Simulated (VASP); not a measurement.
# CdTe2Pb (CuAu-ordered zincblende type (invented)) (P-4m2) in VASP: a series of runs

The runs below take CdTe2Pb (CuAu-ordered zincblende type (invented)) through single point, relaxation of cell and atoms, with PBEsol.

All numbers are computed with VASP 6.6.1; they aren't measurements. Logs are shortened: lines on timing, memory, paths and dates and some standing lists are left out, and cuts for length are marked.

## Step 1: The cell of the first run

It takes space group P-4m2 (No. 115, tetragonal). The conventional cell has a = 4.803 Å, b = 4.803 Å, c = 6.915 Å, α = 90.00°, β = 90.00°, γ = 90.00°. Within 3.7 Å of Cd (site symmetry -4m2) lie 4 Te at 2.83 Å. Within 4.1 Å of Pb (site symmetry -4m2) lie 4 Te at 3.10 Å. Te (site symmetry 2mm) has 2 Cd at 2.83 Å and 2 Pb at 3.10 Å within 3.7 Å.

## Step 2: Single point, PBEsol

Input file INCAR:

```
PREC     = Accurate       # precision mode
ENCUT    = 520            # plane-wave cutoff, eV
EDIFF    = 1E-7           # SCF threshold, eV
ISMEAR   = 0              # smearing method
SIGMA    = 0.1            # smearing width, eV
LREAL    = False          # projectors in reciprocal space
LASPH    = True           # aspherical terms in the spheres
NELM     = 60             # most SCF steps
ALGO     = Normal         # electronic algorithm
ISIF     = 2              # what is computed and relaxed
LWAVE    = False          # write WAVECAR
LCHARG   = False          # write CHGCAR
GGA      = PS             # functional
NBANDS   = 27             # bands
```

Input file KPOINTS:

```
Automatic mesh
0
Gamma
  4 4 4
```

Input file POSCAR:

```
CdTe2Pb
1.0
    4.8025550357      0.0000000000      0.0000000000
    0.0000000000      4.8025550357      0.0000000000
    0.0000000000      0.0000000000      6.9145983942
Cd Pb Te
1 1 2
Direct
    0.0000000000      0.0000000000      0.0000000000
    0.5000000000      0.5000000000      0.5000000000
    0.0000000000      0.5000000000      0.2163444298
    0.5000000000      0.0000000000      0.7836555702
```

Potentials or basis: VASP PAW PBE potentials, release 64 (Cd, Pb_d, Te).

The run is started by

```console
$ cat potpaw_PBE.64/Cd/POTCAR potpaw_PBE.64/Pb_d/POTCAR potpaw_PBE.64/Te/POTCAR > POTCAR
$ mpirun -np 1 vasp_std > vasp.out
```

OUTCAR:

```text
PREC = Accurate
   ENCUT = 520
   EDIFF = 1E-7
   ISMEAR = 0
   LREAL = False
   LASPH = True
   NELM = 60
   ISIF = 2
   GGA = PS

 ion  position               nearest neighbor table
   1  0.000  0.000  0.000-   3 2.83   4 2.83   3 2.83   4 2.83
   2  0.500  0.500  0.500-   3 3.10   4 3.10   4 3.10   3 3.10
   3  0.000  0.500  0.216-   1 2.83   1 2.83   2 3.10   2 3.10
   4  0.500  0.000  0.784-   1 2.83   1 2.83   2 3.10   2 3.10

  LATTYP: Found a simple tetragonal cell.
 ALAT       =     4.8025550357
 C/A-ratio  =     1.4397749412

  Lattice vectors:

 A1 = (   4.8025550357,   0.0000000000,   0.0000000000)
 A2 = (   0.0000000000,   4.8025550357,   0.0000000000)
 A3 = (   0.0000000000,   0.0000000000,   6.9145983942)

Analysis of symmetry for initial positions (statically):
=====================================================================
 Subroutine PRICEL returns:
 Original cell was already a primitive cell.

 Routine SETGRP: Setting up the symmetry group for a
 simple tetragonal supercell.

 Subroutine GETGRP returns: Found  8 space group operations
 (whereof  8 operations were pure point group operations)
 out of a pool of 16 trial point group operations.

The static configuration has the point symmetry D_2d.

Analysis of symmetry for dynamics (positions and initial velocities):
=====================================================================
 Subroutine PRICEL returns:
 Original cell was already a primitive cell.

 Routine SETGRP: Setting up the symmetry group for a
 simple tetragonal supercell.

 Subroutine GETGRP returns: Found  8 space group operations
 (whereof  8 operations were pure point group operations)
 out of a pool of 16 trial point group operations.

The dynamic configuration has the point symmetry D_2d.

 Subroutine INISYM returns: Found  8 space group operations
 (whereof  8 operations are pure point group operations),
 and found     1 'primitive' translations

----------------------------------------------------------------------------------------

                                     Primitive cell

  volume of cell :     159.4820

  direct lattice vectors                    reciprocal lattice vectors
     4.802555036  0.000000000  0.000000000     0.208222497  0.000000000  0.000000000
     0.000000000  4.802555036  0.000000000     0.000000000  0.208222497  0.000000000
     0.000000000  0.000000000  6.914598394     0.000000000  0.000000000  0.144621559

  length of vectors
     4.802555036  4.802555036  6.914598394     0.208222497  0.208222497  0.144621559

  position of ions in fractional coordinates (direct lattice)
     0.000000000  0.000000000  0.000000000
     0.500000000  0.500000000  0.500000000
     0.000000000  0.500000000  0.216344430
     0.500000000  0.000000000  0.783655570

  ion indices of the primitive-cell ions
   primitive index   ion index
                 1           1
                 2           2
                 3           3
                 4           4

----------------------------------------------------------------------------------------

 KPOINTS: Automatic mesh

Automatic generation of k-mesh.
 Grid dimensions read from file:
 generate k-points for:    4    4    4

 Generating k-lattice:

  Cartesian coordinates                     Fractional coordinates (reciprocal lattice)
     0.052055624  0.000000000  0.000000000     0.250000000  0.000000000  0.000000000
     0.000000000  0.052055624  0.000000000     0.000000000  0.250000000  0.000000000
     0.000000000  0.000000000  0.036155390     0.000000000  0.000000000  0.250000000

  Length of vectors
     0.052055624  0.052055624  0.036155390

  Shift w.r.t. Gamma in fractional coordinates (k-lattice)
     0.000000000  0.000000000  0.000000000

 Subroutine IBZKPT returns following result:
 ===========================================

 Found     18 irreducible k-points:

 Following reciprocal coordinates:
            Coordinates               Weight
  0.000000  0.000000  0.000000      1.000000
  0.250000  0.000000  0.000000      4.000000
  0.500000  0.000000  0.000000      2.000000
  0.250000  0.250000  0.000000      4.000000
  0.500000  0.250000  0.000000      4.000000
  0.500000  0.500000  0.000000      1.000000
[... 10 lines left out ...]
  0.500000  0.250000  0.500000      4.000000
  0.500000  0.500000  0.500000      1.000000
   k-points           NKPTS =     18   k-points in BZ     NKDIM =     18   number of bands    NBANDS=     27
   number of dos      NEDOS =    301   number of ions     NIONS =      4
   total plane-waves  NPLWV =  69984
   dimension x,y,z NGX =    36 NGY =   36 NGZ =   54
   dimension x,y,z NGXF=    72 NGYF=   72 NGZF=  108
   ions per type =               1   1   2
   NGX,Y,Z   is equivalent  to a cutoff of  12.46, 12.46, 12.98 a.u.
   NGXF,Y,Z  is equivalent  to a cutoff of  24.92, 24.92, 25.97 a.u.
 SYSTEM =  unknown system
   PREC   = accura    normal or accurate (medium, high low for compatibility)
   ISTART =      0    job   : 0-new  1-cont  2-samecut
   ICHARG =      2    charge: 1-file 2-atom 10-const
   ISPIN  =      1    spin polarized calculation?
   LNONCOLLINEAR =      F non collinear calculations
   LSORBIT =      F    spin-orbit coupling
   LASPH  =      T    aspherical Exc in radial PAW
   ENCUT  =  520.0 eV  38.22 Ry    6.18 a.u.   8.93  8.93 12.86*2*pi/ulx,y,z
   NELM   =     60;   NELMIN=  2; NELMDL= -5     # of ELM steps
   EDIFF  = 0.1E-06   stopping-criterion for ELM
   LREAL  =      F    real-space projection
   EDIFFG = 0.1E-05   stopping-criterion for IOM
   NSW    =      0    number of steps for IOM
   IBRION =     -1    ionic relax: 0-MD 1-quasi-New 2-CG
   NFREE  =      0    steps in history (QN), initial steepest desc. (CG)
   ISIF   =      2    stress and relaxation
   ISYM   =      2    0-nonsym 1-usesym 2-fastsym
   POTIM  = 0.5000    time-step for ionic-motion
   TEBEG  =    0.0;   TEEND  =   0.0 temperature during run
   PSTRESS=    0.0 pullay stress
   NELECT =      38.0000    total number of electrons
   NUPDOWN=      -1.0000    fix difference up-down
   EMIN   =  10.00;   EMAX   =-10.00  energy-range for DOS
   EFERMI =   0.00;   METHOD = LEGACY
   ISMEAR =     0;   SIGMA  =   0.10  broadening in eV -4-tet -1-fermi 0-gaus
   EFERMI_NEDOS =   21; number of points for ismear=-14 and -15
   IALGO  =     38    algorithm
   IMIX   =      4    mixing-type and parameters
     AMIX     =   0.40;   BMIX     =  1.00
     AMIX_MAG =   1.60;   BMIX_MAG =  1.00
  volume/ion in A,a.u.               =      39.87       269.06
  Fermi-wavevector in a.u.,A,eV,Ry     =   1.014921  1.917922 14.014874  1.030064
  Thomas-Fermi vector in A             =   2.148177
   LORBIT       =      0    0 simple, 1 ext, 2 COOP (PROOUT), +10 PAW based schemes
   GGA     = PS    functional components
   LHFCALC =     F    Hartree Fock is set to
   AEXX    =    0.0000 exact exchange contribution
   IVDW    =     0    specifies the selected vdW correction
   LEPSILON=     F    determine dielectric tensor
   LRPA    =     F    only Hartree local field effects (RPA)
 non-spin polarized calculation
 Gauss-broadening in eV      SIGMA  =   0.10
  energy-cutoff  :      520.00
  volume of cell :      159.48
 maximum number of plane-waves:      4360
 NGX is ok and might be reduce to    36
   NGX = 17   NGY = 17   NGZ = 25

 number of electron      38.0000008 magnetization

 Free energy of the ion-electron system (eV)
  ---------------------------------------------------
  ext. energy  EPLUGINS =         0.00000000
  ---------------------------------------------------
  free energy    TOTEN  =       -13.03231399 eV

  energy without entropy =      -13.03229023  energy(sigma->0) =      -13.03230211

 E-fermi :   3.2694     XC(G=0):  -8.2625

 val. band max:        3.0611557371   @ k =   0.5000   0.5000   0.5000
 cond. band min:       3.4923509866   @ k =   0.5000   0.0000   0.5000
 fundamental gap:      0.4311952496
 Fermi energy:         3.2693912937

 k-point     1 :       0.0000    0.0000    0.0000
  band No.  band energies     occupation
      1     -13.9207      2.00000
      2     -13.8783      2.00000
      3     -13.8739      2.00000
      4     -13.8739      2.00000
      5     -13.8431      2.00000
      6      -8.7105      2.00000
[... 19 lines left out ...]
     26       9.3199      0.00000
     27       9.8501      0.00000

 k-point     2 :       0.2500    0.0000    0.0000
  band No.  band energies     occupation
      1     -13.9139      2.00000
      2     -13.8817      2.00000
      3     -13.8799      2.00000
      4     -13.8736      2.00000
      5     -13.8415      2.00000
      6      -8.5166      2.00000
[... 19 lines left out ...]
     26       8.7407      0.00000
     27       8.8574      0.00000

 k-point     3 :       0.5000    0.0000    0.0000
  band No.  band energies     occupation
      1     -13.9053      2.00000
      2     -13.8914      2.00000
      3     -13.8815      2.00000
      4     -13.8733      2.00000
      5     -13.8396      2.00000
      6      -8.2280      2.00000
[... 19 lines left out ...]
     26       7.8674      0.00000
     27       9.4904      0.00000

 k-point     4 :       0.2500    0.2500    0.0000
  band No.  band energies     occupation
      1     -13.9073      2.00000
      2     -13.8824      2.00000
      3     -13.8815      2.00000
      4     -13.8798      2.00000
      5     -13.8400      2.00000
      6      -8.3308      2.00000
[... 19 lines left out ...]
     26       7.8588      0.00000
     27       8.4330      0.00000

 k-point     5 :       0.5000    0.2500    0.0000
  band No.  band energies     occupation
      1     -13.8987      2.00000
      2     -13.8910      2.00000
      3     -13.8833      2.00000
      4     -13.8801      2.00000
      5     -13.8384      2.00000
      6      -8.0572      2.00000
[... 19 lines left out ...]
     26       8.8062      0.00000
     27       9.8895      0.00000

 k-point     6 :       0.5000    0.5000    0.0000
  band No.  band energies     occupation
      1     -13.8906      2.00000
      2     -13.8906      2.00000
      3     -13.8884      2.00000
      4     -13.8851      2.00000
      5     -13.8371      2.00000
      6      -7.8539      2.00000
[... 264 lines left out ...]
      1     -13.9053      2.00000
      2     -13.8917      2.00000
      3     -13.8815      2.00000
      4     -13.8734      2.00000
      5     -13.8395      2.00000
      6      -8.2172      2.00000
[... 19 lines left out ...]
     26       8.7001      0.00000
     27       9.3344      0.00000

 k-point    16 :       0.2500    0.2500    0.5000
  band No.  band energies     occupation
      1     -13.9073      2.00000
      2     -13.8825      2.00000
      3     -13.8815      2.00000
      4     -13.8799      2.00000
      5     -13.8399      2.00000
      6      -8.1979      2.00000
[... 19 lines left out ...]
     26       7.5704      0.00000
     27       9.3948      0.00000

 k-point    17 :       0.5000    0.2500    0.5000
  band No.  band energies     occupation
      1     -13.8987      2.00000
      2     -13.8913      2.00000
      3     -13.8833      2.00000
      4     -13.8802      2.00000
      5     -13.8383      2.00000
      6      -8.0501      2.00000
[... 19 lines left out ...]
     26       8.7682      0.00000
     27       9.1538      0.00000

 k-point    18 :       0.5000    0.5000    0.5000
  band No.  band energies     occupation
      1     -13.8908      2.00000
      2     -13.8908      2.00000
      3     -13.8884      2.00000
      4     -13.8851      2.00000
      5     -13.8370      2.00000
      6      -7.8528      2.00000
[... 19 lines left out ...]
     26       7.8810      0.00000
     27      10.2163      0.00000

------------------------ aborting loop because EDIFF is reached ----------------------------------------

  FORCE on cell =-STRESS in cart. coord.  units (eV):
  Direction    XX          YY          ZZ          XY          YZ          ZX
  --------------------------------------------------------------------------------------
  -------------------------------------------------------------------------------------
  Total        0.2281337      0.2281337      0.4793084      0.0000000     -0.0000000     -0.0000000
  in kB        2.2918612      2.2918612      4.8151957      0.0000000     -0.0000000     -0.0000000
  external PRESSURE =       3.1329727 kB  Pullay stress =       0.0000000 kB

 VOLUME and BASIS-vectors are now :
 -----------------------------------------------------------------------------
  energy-cutoff  :      520.00
  volume of cell :      159.48
      direct lattice vectors                 reciprocal lattice vectors
     4.802555036  0.000000000  0.000000000     0.208222497  0.000000000  0.000000000
     0.000000000  4.802555036  0.000000000     0.000000000  0.208222497  0.000000000
     0.000000000  0.000000000  6.914598394     0.000000000  0.000000000  0.144621559

 POSITION                                       TOTAL-FORCE (eV/Angst)
 -----------------------------------------------------------------------------------
      0.00000      0.00000      0.00000         0.000000     -0.000000      0.000000
      2.40128      2.40128      3.45730         0.000000      0.000000      0.000000
      0.00000      2.40128      1.49593        -0.000000     -0.000000     -0.015853
      2.40128      0.00000      5.41866         0.000000     -0.000000      0.015853
 -----------------------------------------------------------------------------------
    total drift:                                0.000000      0.000000      0.000000

  FREE ENERGIE OF THE ION-ELECTRON SYSTEM (eV)
  ---------------------------------------------------
  free  energy   TOTEN  =       -13.0323139939 eV

  energy  without entropy=      -13.0322902300  energy(sigma->0) =      -13.03230211
```

Run time: 52 s. Hardware: 1 thread of AMD EPYC 9R45 (Zen 5), shared host; peak memory 0.26 GiB.

Results:

* Free energy: -13.0323 eV
* Pressure: 0.3 GPa
* Largest force: 0.016 eV/Å
* Band gap on the k mesh: 0.43 eV (least direct gap 1.17 eV)

Forces on the atoms (eV/Å):
```
Cd   0.000  0.000  0.000
Pb   0.000  0.000  0.000
Te   0.000  0.000 -0.016
Te   0.000  0.000  0.016
```

Caveat: the PAW data sets were made with another functional, which shifts forces and pressure a little; spin-orbit coupling is left out, which moves the levels of the heavy elements. A k mesh can miss the band edges.

(Continued in part 2 of 2.)
